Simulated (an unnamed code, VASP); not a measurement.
# Cross-check of Al (fcc Al(001) on the net) between VASP and the unnamed code

Aim: how closely do two programs agree when they are given the same cell, functional and k mesh? The structure shown is the end of the unnamed-code relaxation below.

Program: the unnamed code. Level of theory: plane waves, with VASP 6.6.1 beside it; PBE. Results are calculated unless marked as measured.

## (1) Set-up

The structure is tetragonal, space group I4/mmm (No. 139). Conventional cell: a = 2.826 Å, b = 2.826 Å, c = 4.105 Å, α = 90.00°, β = 90.00°, γ = 90.00°. Nearest to Al lie 12 Al at 2.83 to 2.86 Å.

Coordinates:

```cif
data_structure
_symmetry_space_group_name_H-M 'P 1'
_symmetry_Int_Tables_number 1
_cell_length_a 3.9973
_cell_length_b 3.9973
_cell_length_c 4.1052
_cell_angle_alpha 90.000
_cell_angle_beta 90.000
_cell_angle_gamma 90.000
_cell_volume 65.59
loop_
_atom_site_label
_atom_site_type_symbol
_atom_site_fract_x
_atom_site_fract_y
_atom_site_fract_z
_atom_site_occupancy
Al1 Al 0.00000 0.00000 0.00000 1
Al2 Al 0.50000 0.50000 0.00000 1
Al3 Al 0.50000 0.00000 0.50000 1
Al4 Al 0.00000 0.50000 0.50000 1
```

## (2) the unnamed code: relaxation, PBE

The unnamed code runs on its default PAW (the set named soft_2) files.

This run makes the geometry at which the two programs are then compared.

input.yaml

```yaml
crystal:
  lattice:
    - [3.997274634, 0.0, 0.0]
    - [0.0, 3.997274634, 0.0]
    - [0.0, 0.0, 4.1575463]
  atoms:
    - { symbol: Al, position: [0.0, 0.0, 0.0] }
    - { symbol: Al, position: [0.5, 0.5, 0.0] }
    - { symbol: Al, position: [0.5, 0.0, 0.5] }
    - { symbol: Al, position: [0.0, 0.5, 0.5] }
hamiltonian:
  xc: pbe
kpoints:
  mp_grid: { grid: [8, 8, 8] }
scf:
  occupations: { method: fermi_dirac, width: 0.05 }
  convergence: { dr2_threshold: 1.0e-09 }
output:
  eigenvalues: true
relax:
  cell: { fix: [a, b, alpha, beta, gamma] }
  f_tol: 0.01
  max_steps: 40
checkpoint:
  write: cation.m.run
  compress: false
  write_wavefunctions: false
```

Command:

```bash
dft run input.yaml --threads 4 --pin off --max-ram 8192MiB --backend cpu --events-out ev --progress --plain --runs-dir out
```

Numbers of over 12 decimals in the logs are rounded to 6 here.

Log:

```text
Warning: relax.cell: scf.convergence.dr2_threshold = 1e-9 eV is looser than the 4e-10 eV advised for a relaxation that steers and ends on the stress (1e-10 eV for each atom of the cell: 4). What an SCF threshold leaves in a stress goes as its square root, and in the free energy as the threshold itself, and one threshold admits the most on a small cell: [figures from the program's tests cut] Set scf.convergence.dr2_threshold to 4e-10 eV or tighter. The threshold is an SCF's pass mark: one that does not reach it within its budget of iterations ends unconverged, or closes short of it on a stop that the run arms, and scf.convergence.dr2_threshold's page says what that costs each kind of run
Engine: dft, x86_64-unknown-linux-gnu
Pseudopotentials: kind: paw
Pseudopotential: Al, paw, valence charge 3, recommended cutoff 420 eV (normal), Al.paw
Functional definition: PBE
  parameter kappa = 0.804
  parameter beta = 0.066725
  exchange = pbe_x(kappa = kappa, mu = beta*pi^2/3)
  correlation = pbe_c(beta = beta)
Crystal: 4 atoms, lattice volume = 66.430 Å³
Basis set: ecut = 420 eV, 1301 PW (Γ), exchange–correlation on 54×54×60 points (8 copies of the dense FFT grid, shifted against one another)
Bands: 10, of which v1, the nominal top of the filled ones, is band 6 counted from 1 (5 counted from 0)
Symmetry: 64 space group operations
Space group: I4/mmm (ITA 139), of the structure as read, at distance tolerance 4.0e-5 Å
k-points: 75 of 512
Non-local potential: Al, projectors of the file, l = 0: 2, l = 1: 2, l = 2: 1
PAW form: soft (Blöchl's): semilocal exchange-correlation on the pseudo side does not see the compensation charge
PAW one-centre angular grid: Al, 110 points (default); XC on 64 Gauss nodes
Initial density: superposition of atomic densities (neutral atoms: chi_scale 0, normalization atom), corrected by the library's trained network
Initial wavefunctions: pseudopotential atomic-orbital guess
Functional: x = pbe(κ = 0.804, μ = 0.219515), c = pbe(β = 0.066725)
SCF iter   1: F=—  HF=-2150.021925 eV  |F-HF|=—  |Δ(HF+E_count)|=         —  Δρ=4.65e-4  dr2=4.99e-5  ethr=1.77e-3  ⟨swp⟩=6.3  Hψ=5858  notcnv=0
preconditioner: auto → none  [metal: Δε(μ)=0.050 eV  Ē_g=6.917 eV  σ=0.050 eV  W_gap=0.23  n_scr=6 (ndim 8)  ℏωp=15.8 eV  f_vac=0.000  D(μ)=1.44/eV (n_scr^D=6)  sad-step TF]
SCF iter   2: F=—  HF=-2150.022157 eV  |F-HF|=—  |Δ(HF+E_count)|=   2.32e-4  Δρ=2.57e-4  dr2=1.57e-5  ethr=4.16e-7  ⟨swp⟩=2.1  Hψ=1756  notcnv=0
SCF iter   3: F=—  HF=-2150.022192 eV  |F-HF|=—  |Δ(HF+E_count)|=   3.49e-5  Δρ=4.33e-5  dr2=1.10e-6  ethr=1.31e-7  ⟨swp⟩=2.0  Hψ=1209  notcnv=0
SCF iter   4: F=—  HF=-2150.022192 eV  |F-HF|=—  |Δ(HF+E_count)|=   8.03e-7  Δρ=1.90e-5  dr2=2.22e-7  ethr=9.17e-9  ⟨swp⟩=1.0  Hψ=750  notcnv=0
SCF iter   5: F=—  HF=-2150.022192 eV  |F-HF|=—  |Δ(HF+E_count)|=   2.76e-8  Δρ=1.74e-6  dr2=2.04e-9  ethr=1.85e-9  ⟨swp⟩=1.0  Hψ=750  notcnv=0
SCF iter   6: F=-2150.022192 eV  HF=-2150.022192 eV  |F-HF|=2.27e-11  |Δ(HF+E_count)|=  1.79e-10  Δρ=4.64e-7  dr2=1.43e-10  ethr=8.33e-12  ⟨swp⟩=3.6  Hψ=2229  notcnv=0
SCF 1 converged in 6 iterations: F = -2150.022192 eV  dr2 = 1.43e-10
  greatest PAW one-centre occupation: 0.448 electrons in one spin orbital (limit 2), on the Al atom at site 3 (counted from 0), in its partial waves of l = 0
relax step   1: F+E_penalty+E_count = -2150.02219242 eV  Δ(F+E_penalty+E_count) = +0.000e0 eV  max|allowed force component| = 1.048e-30 eV/Å  Δτ_max = 0.0000 Å  P = -0.316 GPa  Ω = 66.430 Å³  fix = [a, b, alpha, beta, gamma]  reactions: a +0.478, b +0.478 GPa  (6 SCF iters, accepted)
[...]
relax step   2: F+E_penalty+E_count = -2150.02733464 eV  Δ(F+E_penalty+E_count) = -5.142e-3 eV  max|allowed force component| = 1.245e-30 eV/Å  Δτ_max = 0.0000 Å  P = +1.144 GPa  Ω = 65.317 Å³  energy of the carried Pulay correction = +4.610e-4 eV  fix = [a, b, alpha, beta, gamma]  reactions: a +1.445, b +1.445 GPa  (5 SCF iters, accepted)
[...]
relax step   3: F+E_penalty+E_count = -2150.02770227 eV  Δ(F+E_penalty+E_count) = -3.676e-4 eV  max|allowed force component| = 1.060e-30 eV/Å  Δτ_max = 0.0000 Å  P = +0.815 GPa  Ω = 65.564 Å³  energy of the carried Pulay correction = +3.582e-4 eV  fix = [a, b, alpha, beta, gamma]  reactions: a +1.194, b +1.194 GPa  (4 SCF iters, accepted)
[...]
relax step   4: F+E_penalty+E_count = -2150.02769484 eV  Δ(F+E_penalty+E_count) = +7.426e-6 eV  max|allowed force component| = 1.344e-30 eV/Å  Δτ_max = 0.0000 Å  P = +0.776 GPa  Ω = 65.593 Å³  energy of the carried Pulay correction = +3.459e-4 eV  fix = [a, b, alpha, beta, gamma]  reactions: a +1.166, b +1.166 GPa  (3 SCF iters, accepted)
[...]
relax step   5: F+E_penalty+E_count = -2150.02737848 eV  Δ(F+E_penalty+E_count) = +3.164e-4 eV  max|allowed force component| = 4.191e-31 eV/Å  Δτ_max = 0.0000 Å  P = +0.769 GPa  Ω = 65.593 Å³  fix = [a, b, alpha, beta, gamma]  reactions: a +1.162, b +1.162 GPa  stress off target by 1.80e-2 GPa on what of the cell is left free  SCF on the basis re-selected at this cell (its energy is not comparable with the rows above)  (3 SCF iters)
basis re-selected at this cell: Δ(F+E_penalty+E_count) = +3.164e-4 eV, ΔP = -0.007 GPa vs the last step (what re-selecting the basis moved, of the pressure what is left beyond the Pulay correction that the steps carried, after the strain that the cell walked since its last selection, with what the two solves' SCF thresholds leave and, on support functions, any second-order correction that the steps lacked; it is no m [...]
SCF converged after 3 iterations
Free energy (F): -2150.027378 eV
Harris-Foulkes:  -2150.027378 eV  (|F-HF|=7.09e-10)
Internal energy: -2150.016184 eV  (E = F + TS)
E sigma→0 (E₀):  -2150.021781 eV
Entropy (-TS):   -0.011194 eV (-2.799 meV/atom)
Fermi energy:    8.057113 eV
--- Per-component energies (eV) ---
  E_band       = 42.830175
  E_kinetic    = 91.386585
  E_local      = 39.901350  (includes V_loc(G=0)·N_el)
  E_nonlocal   = 41.444574
  E_hartree    = 0.416173
  E_xc         = -159.100167
  E_vxc        = -116.044690  (∫ρ·V_xc dr)
  E_paw        = -1869.401538  (= ΣΔE_a)
  E_vpaw       = -14.689996  (= ΣTr[D̂ρ^β])
  E_aug_tail   = -0.000009  (compensation charges beyond the density's cutoff)
  E_ewald      = -294.663153
  E_smearing   = -0.011194  (= −TS)
  E_closure    = 0.000000  (closes the sum)
  Σ components = -2150.027378   (vs F -2150.027378, Δ=0.00e0)
--- Forces (eV/Å), atoms counted from 1 ---
  atom   1  Al    -0.00000000    -0.00000000    -0.00000000
  atom   2  Al     0.00000000    -0.00000000     0.00000000
  atom   3  Al     0.00000000    -0.00000000    -0.00000000
  atom   4  Al     0.00000000     0.00000000     0.00000000
  max |Σ_I F_I| component: 8.38e-31 eV/Å
--- Stress (GPa, compression-positive) ---
        1.162349      -0.000000      -0.000000
       -0.000000       1.162349      -0.000000
        0.000000      -0.000000      -0.018008
  P = ⅓ Tr σ = 0.7689 GPa (7.689 kbar)
--- Band table (eV; the first three rows and the last of 75) ---
  k-point 0: bands = ["-3.1611", "4.8248", "5.2056", "5.2056", "6.0408", "6.5868", "6.5868", "13.1407", "13.1407", "13.3861"]
  k-point 1: bands = ["-3.0240", "3.3733", "5.3307", "5.3307", "6.7187", "6.7187", "7.7304", "11.3658", "11.3658", "12.7414"]
  k-point 2: bands = ["-2.6133", "1.6880", "5.7062", "5.7062", "7.1090", "7.1090", "9.7277", "9.7277", "10.1281", "11.3390"]
  k-point 74: bands = ["3.3982", "3.3982", "3.3982", "3.3982", "3.6236", "3.6236", "3.6236", "3.6236", "19.0997", "19.0997"]
--- Relaxed structure (4 steps of the walk, 4 accepted, 1 SCFs on fresh bases) ---
  F+E_penalty+E_count = -2150.02737848 eV   max|allowed force component| = 4.191e-31 eV/Å   (the final SCF, on the basis selected at the relaxed cell)
  cell:  # Å, volume = 65.5930 Å³
    - [3.997274634, 0, 0]
    - [0, 3.997274634, 0]
    - [0, 0, 4.105156]
  atoms:
    - { symbol: Al, position: [0, 0, 0] }
    - { symbol: Al, position: [0.500000, 0.500000, 0] }
    - { symbol: Al, position: [0.500000, 0, 0.5] }
    - { symbol: Al, position: [0, 0.500000, 0.5] }
```

It took 3.1 s on 4 threads of Intel Xeon Platinum 8559C (Emerald Rapids), shared host; peak memory 0.63 GiB.

Reading the cycles: dr2 is the Hartree energy of the density residual (eV), the measure of convergence; HF is the Harris–Foulkes estimate of the energy, which meets the free energy F at convergence.

## (3) VASP: single point, PBE

The same cell, functional, mesh and smearing now go to VASP, with its own data sets.

Lines of VASP's logs that name or quote its potential files are left out.

INCAR

```
SYSTEM = Al
PREC = Accurate
ENCUT = 500
EDIFF = 1E-06
NELM = 120
ISMEAR = -1
SIGMA = 0.05
LREAL = .FALSE.
ALGO = Normal
GGA = PE
NBANDS = 12
LORBIT = 11
LWAVE = .FALSE.
LCHARG = .FALSE.
ISIF = 2
LASPH = .TRUE.
GGA_COMPAT = .FALSE.
KPAR = 4
```

POSCAR

```
Al
1.0
    3.9972746340      0.0000000000      0.0000000000
    0.0000000000      3.9972746340      0.0000000000
    0.0000000000      0.0000000000      4.1051561230
Al
4
Direct
    0.0000000000      0.0000000000      0.0000000000
    0.5000000000      0.5000000000      0.0000000000
    0.5000000000      0.0000000000      0.5000000000
    0.0000000000      0.5000000000      0.5000000000
```

KPOINTS

```
Automatic mesh
0
Gamma
8 8 8
0 0 0
```

PAW data sets: Al (PBE family, release 64).

Command:

```bash
mpirun -np 4 vasp_std
```

Log:

```text
[banner, memory and clock lines left out]
running    4 mpi-ranks, on    1 nodes
 distrk:  each k-point on    1 cores,    4 groups
 distr:  one band on    1 cores,    1 groups

 POSCAR found type information on POSCAR Al
 POSCAR found :  1 types and       4 ions
 LDA part: xc-table for (Slater+PW92), standard interpolation
 POSCAR, INCAR and KPOINTS ok, starting setup
 FFT: planning ... GRIDC
 FFT: planning ... GRID_SOFT
 FFT: planning ... GRID
 WAVECAR not read
 entering main loop
       N       E                     dE             d eps       ncg     rms          rms(c)
DAV:   1     0.754440894851E+01    0.75444E+01   -0.41489E+03  1808   0.742E+02
DAV:   2    -0.143546588389E+02   -0.21899E+02   -0.20464E+02  2248   0.958E+01
DAV:   3    -0.150846725152E+02   -0.73001E+00   -0.71814E+00  2324   0.148E+01
DAV:   4    -0.150901609693E+02   -0.54885E-02   -0.54868E-02  2044   0.155E+00
DAV:   5    -0.150902186015E+02   -0.57632E-04   -0.57631E-04  2208   0.173E-01    0.261E+00
DAV:   6    -0.150387579531E+02    0.51461E-01   -0.58943E-03  2028   0.507E-01    0.152E+00
DAV:   7    -0.150013106485E+02    0.37447E-01   -0.16722E-02  1948   0.797E-01    0.257E-01
DAV:   8    -0.150012014954E+02    0.10915E-03   -0.15330E-04  2260   0.927E-02    0.188E-02
DAV:   9    -0.150011949065E+02    0.65889E-05   -0.49319E-06  2084   0.131E-02    0.372E-03
DAV:  10    -0.150011929675E+02    0.19390E-05   -0.44286E-08  1320   0.195E-03    0.400E-03
DAV:  11    -0.150011925928E+02    0.37471E-06   -0.35734E-09  1188   0.488E-04
   1 F= -.15001193E+02 E0= -.14995598E+02  d E =-.111888E-01
```

From OUTCAR (step 3):

```text
ion  position               nearest neighbor table
   1  0.000  0.000  0.000-   2 2.83   2 2.83   2 2.83   2 2.83   4 2.86   3 2.86   4 2.86   4 2.86
                             4 2.86   3 2.86   3 2.86   3 2.86
   2  0.500  0.500  0.000-   1 2.83   1 2.83   1 2.83   1 2.83   4 2.86   3 2.86   3 2.86   3 2.86
                             4 2.86   4 2.86   4 2.86   3 2.86
   3  0.500  0.000  0.500-   4 2.83   4 2.83   4 2.83   4 2.83   2 2.86   2 2.86   2 2.86   2 2.86
                             1 2.86   1 2.86   1 2.86   1 2.86
   4  0.000  0.500  0.500-   3 2.83   3 2.83   3 2.83   3 2.83   2 2.86   1 2.86   2 2.86   1 2.86
                             2 2.86   1 2.86   2 2.86   1 2.86

  LATTYP: Found a simple tetragonal cell.
 ALAT       =     3.9972746340
 C/A-ratio  =     1.0269887608

 Subroutine GETGRP returns: Found 16 space group operations
 (whereof 16 operations were pure point group operations)

The static configuration has the point symmetry D_4h.

 Found     75 irreducible k-points:

   k-points           NKPTS =     75   k-points in BZ     NKDIM =     75   number of bands    NBANDS=     12

   dimension x,y,z NGX =    30 NGY =   30 NGZ =   30
   dimension x,y,z NGXF=    60 NGYF=   60 NGZF=   60

   ENCUT  =  500.0 eV  36.75 Ry    6.06 a.u.   7.29  7.29  7.48*2*pi/ulx,y,z

   NELECT =      12.0000    total number of electrons

 k-points in reciprocal lattice and weights: Automatic mesh
   0.00000000  0.00000000  0.00000000       0.002
   0.12500000  0.00000000  0.00000000       0.008
   0.25000000  0.00000000  0.00000000       0.008
   0.37500000  0.00000000  0.00000000       0.008
   0.50000000  0.00000000  0.00000000       0.004
   0.12500000  0.12500000  0.00000000       0.008
   0.25000000  0.12500000  0.00000000       0.016
   0.37500000  0.12500000  0.00000000       0.016
   0.50000000  0.12500000  0.00000000       0.008
[...]
0.50000000  0.37500000  0.50000000       0.008
   0.50000000  0.50000000  0.50000000       0.002

 average (electrostatic) potential at core
       1 -72.5457       2 -72.5457       3 -72.5457       4 -72.5457

 E-fermi :   8.1157

 k-point     1 :       0.0000    0.0000    0.0000
  band No.  band energies     occupation
    ...
      3       5.2567      2.00000
      4       5.2567      2.00000
      5       6.1001      2.00000
      6       6.6469      2.00000
      7       6.6469      2.00000
      8      13.2306      0.00000
      9      13.2306      0.00000
     10      13.4389      0.00000
     11      13.4389      0.00000
     12      13.5311      0.00000

 k-point     2 :       0.1250    0.0000    0.0000
  band No.  band energies     occupation
    ...
      2       3.7662      2.00000
      3       5.0089      2.00000
      4       5.3889      2.00000
      5       6.2403      2.00000
      6       6.7858      2.00000
      7       8.3870      0.00876
      8      11.4087      0.00000
      9      11.7588      0.00000
     10      12.5674      0.00000
     11      13.1330      0.00000
    ...

 k-point     3 :       0.2500    0.0000    0.0000
  band No.  band energies     occupation
    ...
      2       1.9977      2.00000
      3       5.4073      2.00000
      4       5.7855      2.00000
      5       6.6564      2.00000
      6       7.1955      2.00000
      7       9.6729      0.00000
      8      10.0320      0.00000
      9      10.9031      0.00000
     10      11.0950      0.00000
     11      11.6437      0.00000
    ...

  Total        0.4591064      0.4591064     -0.0231237      0.0000000     -0.0000000      0.0000000
  in kB       11.2141485     11.2141485     -0.5648209      0.0000000     -0.0000000      0.0000000
  external PRESSURE =       7.2878253 kB  Pullay stress =       0.0000000 kB

  energy-cutoff  :      500.00
  volume of cell :       65.59
      direct lattice vectors                 reciprocal lattice vectors
     3.997274634  0.000000000  0.000000000     0.250170452  0.000000000  0.000000000
     0.000000000  3.997274634  0.000000000     0.000000000  0.250170452  0.000000000
     0.000000000  0.000000000  4.105156123     0.000000000  0.000000000  0.243596095

 POSITION                                       TOTAL-FORCE (eV/Angst)
 -----------------------------------------------------------------------------------
      0.00000      0.00000      0.00000        -0.000000     -0.000000     -0.000000
      1.99864      1.99864      0.00000         0.000000      0.000000      0.000000
      1.99864      0.00000      2.05258         0.000000      0.000000      0.000000
      0.00000      1.99864      2.05258        -0.000000     -0.000000      0.000000
 -----------------------------------------------------------------------------------
    total drift:                               -0.000000     -0.000000      0.000000

  FREE ENERGIE OF THE ION-ELECTRON SYSTEM (eV)
  ---------------------------------------------------
  free  energy   TOTEN  =       -15.0011925928 eV

  energy  without entropy=      -14.9900037806  energy(sigma->0) =      -14.99559819

 total charge
# of ion       s       p       d       tot
------------------------------------------
    1        0.431   0.339   0.000   0.771
    2        0.431   0.339   0.000   0.771
    3        0.431   0.339   0.000   0.771
    4        0.431   0.339   0.000   0.771
--------------------------------------------------
tot          1.726   1.358   0.000   3.084

[... 3 further parts left out ...]
```

The run ends at a pressure of 0.73 GPa.

## (4) Comparison

Known differences besides the potentials themselves: the cutoff is 420 eV in the unnamed code and 500 eV in VASP; the unnamed code's pressure holds a Pulay correction, VASP's none. Total energies have different zeros and are not compared.

The two programs side by side:

| quantity | unnamed code | VASP | difference |
| --- | --- | --- | --- |
| pressure (GPa) | 0.77 | 0.73 | +0.04 |

## (5) What came out

- difference in pressure (single point, PBE): 0.040 GPa

What this shows: The difference in pressure is 0.040 GPa (single point, PBE), within the 1 GPa picked in this series as the mark of a large difference. How closely two codes agree says nothing of how well the functional describes the real material.

[Lines on the potential files, build, host, timing and source positions are cut from VASP's logs without a mark.]

[Logs are printed without paths, hosts, clocks, repeated set-up lines and the standing remarks that a program may print on its own settings, such as how far it seeks lower states.]

[Hosts, paths, dates, database ids (printed as entryN), source tags and the programs' standing remarks are cut or masked in the printed files.]

[VASP runs that did not converge can be left out without a line of their own.]
